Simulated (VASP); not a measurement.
# TiW (Fm-3m) in VASP: single point with PBE

Aim: the single point of TiW with PBE.

All numbers are computed with VASP 6.6.1; they aren't measurements. Logs are shortened: lines on timing, memory, paths and dates and some standing lists are left out, and cuts for length are marked.

## Step 1: The cell of the first run

It takes space group Fm-3m (No. 225, cubic). Conventional cell: a = 5.239 Å, b = 5.239 Å, c = 5.239 Å, α = 90.00°, β = 90.00°, γ = 90.00°. Ti (site symmetry m-3m) has 6 W at 2.62 Å within 3.5 Å. Within 3.5 Å of W (site symmetry m-3m) lie 6 Ti at 2.62 Å.

## Step 2: Single point, PBE

POSCAR

```
TiW
1.0
    0.0000000000      2.6194042614      2.6194042614
    2.6194042614      0.0000000000      2.6194042614
    2.6194042614      2.6194042614      0.0000000000
Ti W
1 1
Direct
    0.0000000000      0.0000000000      0.0000000000
    0.5000000000      0.5000000000      0.5000000000
```

INCAR.step1

```
SYSTEM = TiW
PREC = Accurate
ENCUT = 400
EDIFF = 1E-6
ISMEAR = 0
SIGMA = 0.1
LREAL = .False.
LASPH = .True.
NELM = 120
ALGO = Normal
ISIF = 2
LWAVE = .False.
LCHARG = .True.
LMAXMIX = 4
GGA = PE
NBANDS = 20
GGA_COMPAT = .False.
NEDOS = 2001
LORBIT = 11
```

KPOINTS.step1

```
Automatic mesh
0
Gamma
  18 18 18
  0 0 0
```

INCAR.step2

```
SYSTEM = TiW
PREC = Accurate
ENCUT = 400
EDIFF = 1E-6
ISMEAR = -5
SIGMA = 0.1
LREAL = .False.
LASPH = .True.
NELM = 120
ALGO = Normal
ISIF = 2
LWAVE = .False.
LCHARG = .False.
LMAXMIX = 4
GGA = PE
LORBIT = 11
NBANDS = 20
NEDOS = 2001
ICHARG = 11
GGA_COMPAT = .False.
```

KPOINTS.step2

```
Automatic mesh
0
Gamma
  27 27 27
  0 0 0
```

Potentials or basis: VASP PAW PBE potentials, release 64 (Ti_sv, W_sv).

Command:

```
cat potpaw_PBE.64/Ti_sv/POTCAR potpaw_PBE.64/W_sv/POTCAR > POTCAR
cp INCAR.step1 INCAR
cp KPOINTS.step1 KPOINTS
mpirun -np 1 vasp_std > vasp.out
cp INCAR.step2 INCAR
cp KPOINTS.step2 KPOINTS
mpirun -np 1 vasp_std > vasp.out
```

OUTCAR:

```text
SYSTEM = TiW
   PREC = Accurate
   ENCUT = 400
   EDIFF = 1E-6
   ISMEAR = -5
   LREAL = .False.
   LASPH = .True.
   NELM = 120
   ISIF = 2
   GGA = PE
   LORBIT = 11
   ICHARG = 11

 ion  position               nearest neighbor table
   1  0.000  0.000  0.000-   2 2.62   2 2.62   2 2.62   2 2.62   2 2.62   2 2.62
   2  0.500  0.500  0.500-   1 2.62   1 2.62   1 2.62   1 2.62   1 2.62   1 2.62

  LATTYP: Found a face centered cubic cell.
 ALAT       =     5.2388085228

  Lattice vectors:

 A1 = (   0.0000000000,   2.6194042614,   2.6194042614)
 A2 = (   2.6194042614,   0.0000000000,   2.6194042614)
 A3 = (   2.6194042614,   2.6194042614,   0.0000000000)

Analysis of symmetry for initial positions (statically):
=====================================================================
 Subroutine PRICEL returns:
 Original cell was already a primitive cell.

 Routine SETGRP: Setting up the symmetry group for a
 face centered cubic supercell.

 Subroutine GETGRP returns: Found 48 space group operations
 (whereof 48 operations were pure point group operations)
 out of a pool of 48 trial point group operations.

The static configuration has the point symmetry O_h .

Analysis of symmetry for dynamics (positions and initial velocities):
=====================================================================
 Subroutine PRICEL returns:
 Original cell was already a primitive cell.

 Routine SETGRP: Setting up the symmetry group for a
 face centered cubic supercell.

 Subroutine GETGRP returns: Found 48 space group operations
 (whereof 48 operations were pure point group operations)
 out of a pool of 48 trial point group operations.

The dynamic configuration has the point symmetry O_h .

 Subroutine INISYM returns: Found 48 space group operations
 (whereof 48 operations are pure point group operations),
 and found     1 'primitive' translations

----------------------------------------------------------------------------------------

                                     Primitive cell

  volume of cell :      35.9449

  direct lattice vectors                    reciprocal lattice vectors
     0.000000000  2.619404261  2.619404261    -0.190883098  0.190883098  0.190883098
     2.619404261  0.000000000  2.619404261     0.190883098 -0.190883098  0.190883098
     2.619404261  2.619404261  0.000000000     0.190883098  0.190883098 -0.190883098

  length of vectors
[... 86 lines left out ...]
   EDIFFG = 0.1E-04   stopping-criterion for IOM
   NSW    =      0    number of steps for IOM
   IBRION =     -1    ionic relax: 0-MD 1-quasi-New 2-CG
   NFREE  =      0    steps in history (QN), initial steepest desc. (CG)
   ISIF   =      2    stress and relaxation
   ISYM   =      2    0-nonsym 1-usesym 2-fastsym
   POTIM  = 0.5000    time-step for ionic-motion
   TEBEG  =    0.0;   TEEND  =   0.0 temperature during run
   PSTRESS=    0.0 pullay stress
   NELECT =      26.0000    total number of electrons
   NUPDOWN=      -1.0000    fix difference up-down
   EMIN   =  10.00;   EMAX   =-10.00  energy-range for DOS
   EFERMI =   0.00;   METHOD = LEGACY
   ISMEAR =    -5;   SIGMA  =   0.10  broadening in eV -4-tet -1-fermi 0-gaus
   EFERMI_NEDOS =   21; number of points for ismear=-14 and -15
   IALGO  =     38    algorithm
   IMIX   =      4    mixing-type and parameters
     AMIX     =   0.40;   BMIX     =  1.00
     AMIX_MAG =   1.60;   BMIX_MAG =  1.00
  volume/ion in A,a.u.               =      17.97       121.28
  Fermi-wavevector in a.u.,A,eV,Ry     =   1.469558  2.777062 29.383154  2.159601
  Thomas-Fermi vector in A             =   2.584921
   LORBIT       =     11    0 simple, 1 ext, 2 COOP (PROOUT), +10 PAW based schemes
   GGA     = PE    functional components
   LHFCALC =     F    Hartree Fock is set to
   AEXX    =    0.0000 exact exchange contribution
   IVDW    =     0    specifies the selected vdW correction
   LEPSILON=     F    determine dielectric tensor
   LRPA    =     F    only Hartree local field effects (RPA)
 non-spin polarized calculation
 Fermi weights with tetrahedron method with Bloechl corrections
  energy-cutoff  :      400.00
  volume of cell :       35.94
 maximum number of plane-waves:       666

 number of electron      25.9999993 magnetization

 Free energy of the ion-electron system (eV)
  ---------------------------------------------------
  ext. energy  EPLUGINS =         0.00000000
  ---------------------------------------------------
  free energy    TOTEN  =       -18.54313564 eV

  energy without entropy =      -18.54313564  energy(sigma->0) =      -18.54313564

 E-fermi :   8.2722     XC(G=0): -12.0386

 val. band max:        8.3091315518   @ k =  -0.2593   0.2593   0.0000
 cond. band min:       8.2692355925   @ k =  -0.2593   0.1852   0.0370
 fundamental gap:     -0.0398959594
 Fermi energy:         8.2722096724

 k-point     1 :       0.0000    0.0000    0.0000
  band No.  band energies     occupation
      1     -65.1156      2.00000
      2     -47.9488      2.00000
      3     -29.3577      2.00000
      4     -29.3577      2.00000
      5     -29.3577      2.00000
      6     -24.1960      2.00000
[... 541 lines left out ...]
     19      11.3600      0.00000
     20      13.2849      0.00000

 [... further k-points ...]

------------------------ aborting loop because EDIFF is reached ----------------------------------------

  FORCE on cell =-STRESS in cart. coord.  units (eV):
  Direction    XX          YY          ZZ          XY          YZ          ZX
  --------------------------------------------------------------------------------------
  -------------------------------------------------------------------------------------
  Total       -0.0942176     -0.0942176     -0.0942176     -0.0000000      0.0000000     -0.0000000
  in kB       -4.1995706     -4.1995706     -4.1995706     -0.0000000      0.0000000     -0.0000000
  external PRESSURE =      -4.1995706 kB  Pullay stress =       0.0000000 kB

 VOLUME and BASIS-vectors are now :
 -----------------------------------------------------------------------------
  energy-cutoff  :      400.00
  volume of cell :       35.94
      direct lattice vectors                 reciprocal lattice vectors
     0.000000000  2.619404261  2.619404261    -0.190883098  0.190883098  0.190883098
     2.619404261  0.000000000  2.619404261     0.190883098 -0.190883098  0.190883098
     2.619404261  2.619404261  0.000000000     0.190883098  0.190883098 -0.190883098

 POSITION                                       TOTAL-FORCE (eV/Angst)
 -----------------------------------------------------------------------------------
      0.00000      0.00000      0.00000        -0.000000      0.000000      0.000000
      2.61940      2.61940      2.61940         0.000000     -0.000000      0.000000
 -----------------------------------------------------------------------------------
    total drift:                                0.000000     -0.000000     -0.000000

  FREE ENERGIE OF THE ION-ELECTRON SYSTEM (eV)
  ---------------------------------------------------
  free  energy   TOTEN  =       -18.5431356446 eV

  energy  without entropy=      -18.5431356446  energy(sigma->0) =      -18.54313564

 total charge

# of ion       s       p       d       tot
------------------------------------------
    1        2.265   6.150   2.040  10.454
    2        2.453   6.116   3.495  12.063
--------------------------------------------------
tot          4.718  12.265   5.535  22.517
```

OUTCAR.step1:

```text
SYSTEM = TiW
   PREC = Accurate
   ENCUT = 400
   EDIFF = 1E-6
   ISMEAR = 0
   LREAL = .False.
   LASPH = .True.
   NELM = 120
   ISIF = 2
   GGA = PE
   LORBIT = 11
[... 773 lines left out ...]
    total drift:                                0.000000     -0.000000     -0.000000

  FREE ENERGIE OF THE ION-ELECTRON SYSTEM (eV)
  ---------------------------------------------------
  free  energy   TOTEN  =       -18.5496080970 eV

  energy  without entropy=      -18.5355369898  energy(sigma->0) =      -18.54257254

 total charge

# of ion       s       p       d       tot
------------------------------------------
    1        2.265   6.149   2.043  10.457
    2        2.453   6.116   3.491  12.060
--------------------------------------------------
tot          4.718  12.265   5.534  22.517
```

It took 2.6 min on 1 thread of Intel Xeon (Emerald Rapids), shared host; peak memory 0.36 GiB.

Results:

```
Valence electrons inside the program's atomic spheres : Ti 10.45; W 12.06
```

Caveat: spin-orbit coupling is left out, which moves the levels of the heavy elements.
